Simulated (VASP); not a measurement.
The cell holds one Cs (bcc) (111) slab, with vacuum along c, ions free to move until forces fall under 0.03 eV/Å, no reconstruction beyond this cell, dipole correction on.

```
Cs
1.0
    8.69681     0.00000     0.00000
   -4.34841     7.53166     0.00000
    0.00000     0.00000    29.32374
Cs
8
Direct
  0.66667   0.33333   0.28811
  0.33333   0.66667   0.34865
  0.00000   0.00000   0.40919
  0.66667   0.33333   0.46973
  0.33333   0.66667   0.53027
  0.00000   0.00000   0.59081
  0.66667   0.33333   0.65135
  0.33333   0.66667   0.71189
```

The numbers are results of PBE GGA, VASP's PBE PAW potentials (set 64) (plane waves; VASP), not measurements. Settings: 400 eV cut-off, 4×4×1 Γ-centred mesh, first-order Methfessel-Paxton smearing of 0.10 eV, potentials Cs_sv.

Unless said otherwise, spin-orbit coupling is left out, though it shifts the bands of the heavy elements here.

```json
{
 "surface_energy": "0.08 J/m²",
 "work_function": "1.95 eV",
 "band gap (on the k-mesh)": "none (metal, semimetal or under 0.01 eV)"
}
```

The cell is a thin slab with vacuum, built from Cs (bcc): (111) face.
